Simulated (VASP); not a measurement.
# TiO2: exact exchange and RPA correlation, part 3 of 5

Wanted: where the RPA puts the energy minimum of TiO2. The scan starts from a database cell, scaled to the smallest volume of the series. The cell is of the rutile type, one of the forms listed for this formula. Left out of this account: 4 further runs (empty bands, self-consistent run and share of exact exchange: the chain at volume ratio 1.02 didn't finish; RPA: ended at its time limit). The start is a computed cell from the Materials Project.

VASP 6.6.1, plane waves and PAW; the level of theory is named at each step.

Still holding for the runs below: This run has no spin polarisation, although Ti can carry a moment.

So far, gap on the k-mesh (eV): step 2 (orbitals, volume ratio 0.92, LDA) 1.96; step 6 (comparison: r2SCAN, volume ratio 0.92) 2.41; step 7 (orbitals for comparison: HSE06, volume ratio 0.92, LDA) 1.96; step 8 (comparison: HSE06, volume ratio 0.92) 3.63.

## (9) Orbitals, volume ratio 0.96

This step: LDA, no spin polarisation; plane waves and PAW (Ti_sv_GW, O_GW) (VASP 6.6.1).

The same chain follows at a volume ratio of 0.96.

File INCAR:

```
SYSTEM = TiO2
PREC = Accurate
ENCUT = 560
EDIFF = 1E-08
NELM = 100
ISMEAR = 0
SIGMA = 0.05
LREAL = .FALSE.
ALGO = Normal
GGA = CA
NBANDS = 30
LASPH = .TRUE.
LORBIT = 11
LWAVE = .TRUE.
LCHARG = .FALSE.
KPAR = 4
```

File POSCAR:

```
TiO2
1.0
    4.5376697393      0.0000000000      0.0000000000
    0.0000000000      4.5376697393      0.0000000000
    0.0000000000      0.0000000000      2.9192192849
Ti O
2 4
Direct
    0.0000000000      0.0000000000      0.5000000000
    0.5000000000      0.5000000000      0.0000000000
    0.3043213200      0.3043213200      0.5000000000
    0.1956786800      0.8043213200      0.0000000000
    0.8043213200      0.1956786800      0.0000000000
    0.6956786800      0.6956786800      0.5000000000
```

File KPOINTS:

```
Automatic mesh
0
Gamma
3 3 5
0 0 0
```

The projector-augmented-wave data sets are Ti_sv_GW and O_GW (LDA family, release 64).

On the command line:

```sh
> mpirun -np 4 vasp_std
```

The program printed:

```text
[... set-up lines as in an earlier step ...]
 entering main loop
       N       E                     dE             d eps       ncg     rms          rms(c)
DAV:   1     0.110248729941E+04    0.11025E+04   -0.24273E+04   588   0.201E+03
DAV:   2     0.987087292789E+02   -0.10038E+04   -0.96423E+03   858   0.112E+03
DAV:   3    -0.763105324794E+02   -0.17502E+03   -0.16571E+03  1040   0.491E+02
DAV:   4    -0.853294310185E+02   -0.90189E+01   -0.89606E+01   992   0.118E+02
[...]
DAV:  15    -0.634021900113E+02    0.13021E-06   -0.16311E-06  1016   0.188E-02    0.441E-03
DAV:  16    -0.634021899957E+02    0.15547E-07   -0.18629E-07   930   0.675E-03    0.153E-03
DAV:  17    -0.634021899955E+02    0.27012E-09   -0.71249E-09   474   0.133E-03
   1 F= -.63402190E+02 E0= -.63402190E+02  d E =-.717732E-18
 writing wavefunctions
```

Wall time 7.6 s (4 MPI ranks of AMD EPYC 9R45, shared host); peak memory 0.56 GiB.

Parts of OUTCAR (step 9):

```text
  Total        0.2215173      0.2215173      0.1885456      0.0000000      0.0000000      0.0000000
  in kB        5.9045348      5.9045348      5.0256750      0.0000000      0.0000000      0.0000000
  external PRESSURE =       5.6115815 kB  Pullay stress =       0.0000000 kB

 POSITION                                       TOTAL-FORCE (eV/Angst)
 -----------------------------------------------------------------------------------
      0.00000      0.00000      1.45961         0.000000     -0.000000      0.000000
      2.26883      2.26883      0.00000         0.000000     -0.000000      0.000000
      1.38091      1.38091      1.45961        -0.054734     -0.054734      0.000000
      0.88793      3.64974      0.00000         0.054734     -0.054734      0.000000
      3.64974      0.88793      0.00000        -0.054734      0.054734     -0.000000
      3.15676      3.15676      1.45961         0.054734      0.054734     -0.000000
 -----------------------------------------------------------------------------------
    total drift:                                0.000000      0.000000      0.000000

  FREE ENERGIE OF THE ION-ELECTRON SYSTEM (eV)
  ---------------------------------------------------
  free  energy   TOTEN  =       -63.4021899955 eV

  energy  without entropy=      -63.4021899955  energy(sigma->0) =      -63.40219000

[... 1 part as in an earlier step ...]

[... 2 further parts left out ...]
[key lines of the parts left out:]
E-fermi :   5.1838
```

The printed pressure carries a basis-set error: in the mean of the scan, the starting functional's lies 0.9 GPa under the slope of its energy curve.

## (10) Exact exchange, volume ratio 0.96

This step: Hartree-Fock energy on LDA orbitals, no spin polarisation; plane waves and PAW (Ti_sv_GW, O_GW) (VASP 6.6.1).

Exact exchange at this point.

File INCAR:

```
SYSTEM = TiO2
PREC = Accurate
ENCUT = 560
ISMEAR = 0
SIGMA = 0.05
LREAL = .FALSE.
GGA = CA
NBANDS = 30
LASPH = .TRUE.
ALGO = Eigenval
NELM = 1
LHFCALC = .TRUE.
AEXX = 1
ALDAC = 0
AGGAC = 0
PRECFOCK = Normal
LWAVE = .FALSE.
LCHARG = .FALSE.
```

POSCAR is that of step 9.

KPOINTS is that of step 9.

The WAVECAR or CHGCAR of an earlier step is read.

On the command line:

```sh
> mpirun -np 4 vasp_std
```

The program printed:

```text
[banner, memory and clock lines left out]
running    4 mpi-ranks, on    1 nodes
[...]
LDA part: xc-table for (Slater(with rela. corr.)+CA(PZ))
 , standard interpolation
 [... a notice as in an earlier step ...]

 found WAVECAR, reading the header
  number of bands has changed, file:    30 present:    32
  trying to continue reading WAVECAR, but it might fail
 POSCAR, INCAR and KPOINTS ok, starting setup
[...]
reading WAVECAR
 random initialization beyond band           30
 the WAVECAR file was read successfully
 initial charge from wavefunction
 entering main loop
       N       E                     dE             d eps       ncg     rms          rms(c)
EIG:   1    -0.115733483059E+03   -0.11573E+03    0.00000E+00     0   0.000E+00
   1 F= -.11573348E+03 E0= -.11573348E+03  d E =-.363298E-46
```

Wall time 89 s (4 MPI ranks); peak memory 0.48 GiB.

OUTCAR, selected parts (step 10):

```text
 POSITION                                       TOTAL-FORCE (eV/Angst)
 -----------------------------------------------------------------------------------
      0.00000      0.00000      1.45961        -0.000000      0.000000     -0.000000
      2.26883      2.26883      0.00000        -0.000000      0.000000     -0.000000
      1.38091      1.38091      1.45961         0.406484      0.406484      0.000000
      0.88793      3.64974      0.00000        -0.406484      0.406484      0.000000
      3.64974      0.88793      0.00000         0.406484     -0.406484      0.000000
      3.15676      3.15676      1.45961        -0.406484     -0.406484     -0.000000
 -----------------------------------------------------------------------------------
    total drift:                                0.000000      0.000000     -0.000001

  FREE ENERGIE OF THE ION-ELECTRON SYSTEM (eV)
  ---------------------------------------------------
  free  energy   TOTEN  =      -115.7334830593 eV

  energy  without entropy=     -115.7334830593  energy(sigma->0) =     -115.73348306

[... 2 parts as in an earlier step ...]

[... 1 further part left out ...]
[key lines of the parts left out:]
E-fermi :   5.3894
```

The Hartree-Fock energy on these orbitals is -19.2889 eV an atom.

## (11) Empty bands, volume ratio 0.96

This step: LDA, no spin polarisation; plane waves and PAW (Ti_sv_GW, O_GW) (VASP 6.6.1).

The empty bands are made again, for the run that follows.

File INCAR:

```
SYSTEM = TiO2
PREC = Accurate
ENCUT = 560
ISMEAR = 0
SIGMA = 0.05
LREAL = .FALSE.
GGA = CA
NBANDS = 1268
LASPH = .TRUE.
ALGO = Exact
NELM = 1
LWAVE = .TRUE.
LCHARG = .FALSE.
LOPTICS = .TRUE.
NEDOS = 1000
CSHIFT = 0.1
```

POSCAR is that of step 10.

KPOINTS is that of step 10.

On the command line:

```sh
> mpirun -np 4 vasp_std
```

The program printed:

```text
[banner, memory and clock lines left out]
running    4 mpi-ranks, on    1 nodes
[...]
LDA part: xc-table for (Slater(with rela. corr.)+CA(PZ))
 , standard interpolation
 found WAVECAR, reading the header
  number of bands has changed, file:    30 present:  1268
  trying to continue reading WAVECAR, but it might fail
 POSCAR, INCAR and KPOINTS ok, starting setup
[...]
reading WAVECAR
 random initialization beyond band           30
 the WAVECAR file was read successfully
 initial charge from wavefunction
 entering main loop
       N       E                     dE             d eps       ncg     rms          rms(c)
DIA:   1    -0.634021900123E+02   -0.63402E+02    0.00000E+00     0   0.000E+00
   1 F= -.63402190E+02 E0= -.63402190E+02  d E =-.593148E-24
 writing wavefunctions
 optical routines
 imaginary and real dielectric function
 recalculating local potential from charge density
 direction            1
 direction            2
 direction            3
```

Elapsed: 39 s, on 4 MPI ranks; peak memory 1.5 GiB.

OUTCAR, selected parts (step 11):

```text
  Total        0.2211484      0.2211484      0.1891610     -0.0000000      0.0000000      0.0000000
  in kB        5.8947025      5.8947025      5.0420788     -0.0000000      0.0000000      0.0000000
  external PRESSURE =       5.6104946 kB  Pullay stress =       0.0000000 kB

 POSITION                                       TOTAL-FORCE (eV/Angst)
 -----------------------------------------------------------------------------------
      0.00000      0.00000      1.45961         0.000000      0.000000     -0.000000
      2.26883      2.26883      0.00000         0.000000      0.000000     -0.000000
      1.38091      1.38091      1.45961        -0.054754     -0.054754      0.000000
      0.88793      3.64974      0.00000         0.054754     -0.054754     -0.000000
      3.64974      0.88793      0.00000        -0.054754      0.054754     -0.000000
      3.15676      3.15676      1.45961         0.054754      0.054754     -0.000000
 -----------------------------------------------------------------------------------
    total drift:                                0.000000      0.000000      0.000000

  FREE ENERGIE OF THE ION-ELECTRON SYSTEM (eV)
  ---------------------------------------------------
  free  energy   TOTEN  =       -63.4021900123 eV

  energy  without entropy=      -63.4021900123  energy(sigma->0) =      -63.40219001

[... 1 part as in an earlier step ...]

[... 2 further parts left out ...]
[key lines of the parts left out:]
E-fermi :   5.2384
```

WAVECAR now holds 1268 bands for 48 electrons.

## (12) RPA correlation, volume ratio 0.96

This step: RPA correlation on LDA orbitals, no spin polarisation; plane waves and PAW (Ti_sv_GW, O_GW) (VASP 6.6.1).

RPA correlation at this point.

File INCAR:

```
SYSTEM = TiO2
PREC = Accurate
ENCUT = 560
ISMEAR = 0
SIGMA = 0.05
LREAL = .FALSE.
GGA = CA
NBANDS = 1268
LASPH = .TRUE.
ALGO = ACFDT
ENCUTGW = 200
NOMEGA = 12
PRECFOCK = Fast
LWAVE = .FALSE.
LCHARG = .FALSE.
```

POSCAR is that of step 11.

KPOINTS is that of step 11.

On the command line:

```sh
> mpirun -np 4 vasp_std
```

The program printed:

```text
[banner, memory and clock lines left out]
running    4 mpi-ranks, on    1 nodes
[...]
LDA part: xc-table for (Slater(with rela. corr.)+CA(PZ))
 , standard interpolation
 found WAVECAR, reading the header
 POSCAR, INCAR and KPOINTS ok, starting setup
[...]
reading WAVECAR
 the WAVECAR file was read successfully
 initial charge from wavefunction
 available memory per node:     62.40 GB, setting MAXMEM to     63894

 The Fermi energy was updated, please check that it is located mid-gap
 values below the HOMO (VB) or above the LUMO (CB) will cause erroneous energies
 E-fermi :   5.8212

 the WAVEDER file was read successfully
 set NWRITE>2 for more details about minimax calculation
 number of imaginary grid points requested:      12
 number of distinct grids requested:  1
 quadrature errors minimized for energies in [ 0.186E+01, 0.484E+03 ]
 bosonic grid (T=0, re) determined with error: 0.4129E-07
 bosonic grid (re): 0.4129E-07
       0.4393       1.4277       2.7833       4.8886       8.3856
[...]
NQ=   3    0.3333    0.3333    0.0000,
|.........|.........|.........|.........
 performed      48366000 updates of chi_q(r,r)
 total number of BLAS operations      57757.47 Gflops
NQ=   4    0.0000    0.0000    0.2000,
|.........|.........|.........|.........
 performed      64488000 updates of chi_q(r,r)
 total number of BLAS operations      76283.99 Gflops
NQ=   5    0.3333    0.0000    0.2000,
|.........|.........|.........|.........
 performed      80610000 updates of chi_q(r,r)
 total number of BLAS operations      95501.18 Gflops
NQ=   6    0.3333    0.3333    0.2000,
|.........|.........|.........|.........
 performed      96732000 updates of chi_q(r,r)
 total number of BLAS operations     115118.73 Gflops
NQ=   7    0.0000    0.0000    0.4000,
|.........|.........|.........|.........
 performed     112854000 updates of chi_q(r,r)
 total number of BLAS operations     135549.35 Gflops
NQ=   8    0.3333    0.0000    0.4000,
|.........|.........|.........|.........
 performed     128976000 updates of chi_q(r,r)
 total number of BLAS operations     153880.85 Gflops
NQ=   9    0.3333    0.3333    0.4000,
|.........|.........|.........|.........
 performed     145098000 updates of chi_q(r,r)
 total number of BLAS operations     172505.26 Gflops
 entering main loop
```

The job ended after 24 min (4 MPI ranks; peak memory 2.6 GiB; 1.6 h of CPU time).

OUTCAR, selected parts (step 12):

```text
      cutoff energy     smooth cutoff   RPA   correlation   Hartree contr. to MP2
---------------------------------------------------------------------------------
            200.000           160.000      -68.2828579285     -122.0810873417
            190.476           152.381      -67.2311908874     -120.6482780595
            181.406           145.125      -66.1490321806     -119.1484852622
            172.768           138.214      -65.0355665440     -117.5784312689
            164.541           131.632      -63.8853907451     -115.9295876235
            156.705           125.364      -62.7097520533     -114.2162280688
            149.243           119.394      -61.5146655271     -112.4449062647
            142.136           113.709      -60.2887000350     -110.5978382747
  linear regression

[... 2 parts as in an earlier step ...]

[... 2 further parts left out ...]
[key lines of the parts left out:]
E-fermi :   5.8212
```

Extrapolated by the program to an infinite response cutoff, the correlation energy is -13.340 eV an atom, -34 meV against the point before. With exact exchange the total is -32.6290 eV an atom.

## (13) Comparison: r2SCAN, volume ratio 0.96

This step: r2SCAN, no spin polarisation; plane waves and PAW (Ti_sv_GW, O_GW) (VASP 6.6.1).

The comparison at this point.

File INCAR:

```
SYSTEM = TiO2
PREC = Accurate
ENCUT = 560
EDIFF = 1E-06
NELM = 100
ISMEAR = 0
SIGMA = 0.05
LREAL = .FALSE.
ALGO = Normal
METAGGA = R2SCAN
LASPH = .TRUE.
NBANDS = 30
LWAVE = .FALSE.
LCHARG = .FALSE.
KPAR = 4
```

POSCAR is that of step 12.

KPOINTS is that of step 12.

On the command line:

```sh
> mpirun -np 4 vasp_std
```

The program printed:

```text
[banner, memory and clock lines left out]
running    4 mpi-ranks, on    1 nodes
[...]
[... a notice as in an earlier step ...]

 LDA part: xc-table for (None), standard interpolation
 POSCAR, INCAR and KPOINTS ok, starting setup
[...]
entering main loop
       N       E                     dE             d eps       ncg     rms          rms(c)
DAV:   1     0.900452768903E+03    0.90045E+03   -0.25054E+04   604   0.204E+03
DAV:   2    -0.128881047985E+03   -0.10293E+04   -0.99013E+03   906   0.119E+03
DAV:   3    -0.293294194776E+03   -0.16441E+03   -0.15410E+03  1018   0.495E+02
DAV:   4    -0.302741004698E+03   -0.94468E+01   -0.93887E+01  1008   0.122E+02
[...]
DAV:  12    -0.259176516542E+03    0.26085E-03   -0.12975E-03   960   0.762E-01    0.155E-02
DAV:  13    -0.259176531788E+03   -0.15246E-04   -0.88457E-05   944   0.134E-01    0.673E-03
DAV:  14    -0.259176532517E+03   -0.72909E-06   -0.27429E-06   584   0.308E-02
   1 F= -.25917653E+03 E0= -.25917653E+03  d E =-.351752E-29
```

Wall time 20 s (4 MPI ranks); peak memory 0.64 GiB; 78 s of CPU time.

Parts of OUTCAR (step 13):

```text
  Total        2.7443315      2.7443315      3.6369015      0.0000000      0.0000000      0.0000000
  in kB       73.1500572     73.1500572     96.9414767      0.0000000      0.0000000      0.0000000
  external PRESSURE =      81.0805304 kB  Pullay stress =       0.0000000 kB

 POSITION                                       TOTAL-FORCE (eV/Angst)
 -----------------------------------------------------------------------------------
      0.00000      0.00000      1.45961         0.000000     -0.000000      0.000000
      2.26883      2.26883      0.00000         0.000000     -0.000000      0.000000
      1.38091      1.38091      1.45961        -0.097084     -0.097084     -0.000000
      0.88793      3.64974      0.00000         0.097084     -0.097084      0.000000
      3.64974      0.88793      0.00000        -0.097084      0.097084      0.000000
      3.15676      3.15676      1.45961         0.097084      0.097084      0.000000
 -----------------------------------------------------------------------------------
    total drift:                                0.000000      0.000000      0.000000

  FREE ENERGIE OF THE ION-ELECTRON SYSTEM (eV)
  ---------------------------------------------------
  free  energy   TOTEN  =      -259.1765325170 eV

  energy  without entropy=     -259.1765325170  energy(sigma->0) =     -259.17653252

[... 2 parts as in an earlier step ...]

[... 1 further part left out ...]
[key lines of the parts left out:]
E-fermi :   5.3097
```

Its energy is -43.1961 eV an atom, on a zero of its own.

## (14) Orbitals for comparison: HSE06, volume ratio 0.96

This step: LDA, no spin polarisation; plane waves and PAW (Ti_sv_GW, O_GW) (VASP 6.6.1).

Starting orbitals, as before.

File INCAR:

```
SYSTEM = TiO2
PREC = Accurate
ENCUT = 560
EDIFF = 1E-05
NELM = 100
ISMEAR = 0
SIGMA = 0.05
LREAL = .FALSE.
ALGO = Normal
GGA = CA
NBANDS = 30
LASPH = .TRUE.
LORBIT = 11
LWAVE = .TRUE.
LCHARG = .FALSE.
KPAR = 4
```

POSCAR is that of step 13.

KPOINTS is that of step 13.

On the command line:

```sh
> mpirun -np 4 vasp_std
```

The program printed:

```text
[... set-up lines as in an earlier step ...]
 entering main loop
       N       E                     dE             d eps       ncg     rms          rms(c)
[... 12 cycles as in an earlier step ...]
DAV:  13    -0.634021883426E+02    0.79437E-04   -0.30346E-04   984   0.313E-01    0.151E-02
DAV:  14    -0.634021894008E+02   -0.10581E-05   -0.91950E-06   432   0.643E-02
   1 F= -.63402189E+02 E0= -.63402189E+02  d E =-.448535E-18
 writing wavefunctions
```

Run time: 5.4 s. Hardware: 4 MPI ranks; peak memory 0.55 GiB; 19 s of CPU time.

Parts of OUTCAR (step 14):

```text
  Total        0.2026452      0.2026452      0.1736751      0.0000000      0.0000000      0.0000000
  in kB        5.4014999      5.4014999      4.6293045      0.0000000      0.0000000      0.0000000
  external PRESSURE =       5.1441014 kB  Pullay stress =       0.0000000 kB

 POSITION                                       TOTAL-FORCE (eV/Angst)
 -----------------------------------------------------------------------------------
      0.00000      0.00000      1.45961         0.000000      0.000000      0.000000
      2.26883      2.26883      0.00000         0.000000      0.000000      0.000000
      1.38091      1.38091      1.45961        -0.054680     -0.054680     -0.000000
      0.88793      3.64974      0.00000         0.054680     -0.054680      0.000000
      3.64974      0.88793      0.00000        -0.054680      0.054680      0.000000
      3.15676      3.15676      1.45961         0.054680      0.054680      0.000000
 -----------------------------------------------------------------------------------
    total drift:                                0.000000      0.000000      0.000000

  FREE ENERGIE OF THE ION-ELECTRON SYSTEM (eV)
  ---------------------------------------------------
  free  energy   TOTEN  =       -63.4021894008 eV

  energy  without entropy=      -63.4021894008  energy(sigma->0) =      -63.40218940

[... 2 parts as in an earlier step ...]

[... 1 further part left out ...]
[key lines of the parts left out:]
E-fermi :   5.1856
```

The run ends at a pressure of 0.51 GPa, with forces up to 0.077 eV/Å.

(Continued in part 4 of 5.)

[Lines on the potential files, build, host, timing and source positions are cut from VASP's logs without a mark.]

[Logs are printed without paths, hosts, clocks, repeated set-up lines and the standing remarks that a program may print on its own settings, such as how far it seeks lower states.]

[Hosts, paths, dates, database ids (printed as entryN), source tags and the programs' standing remarks are cut or masked in the printed files.]

[Pressures printed for these runs are not shown converged in the cutoff: they can be off by several GPa and have the wrong sign.]
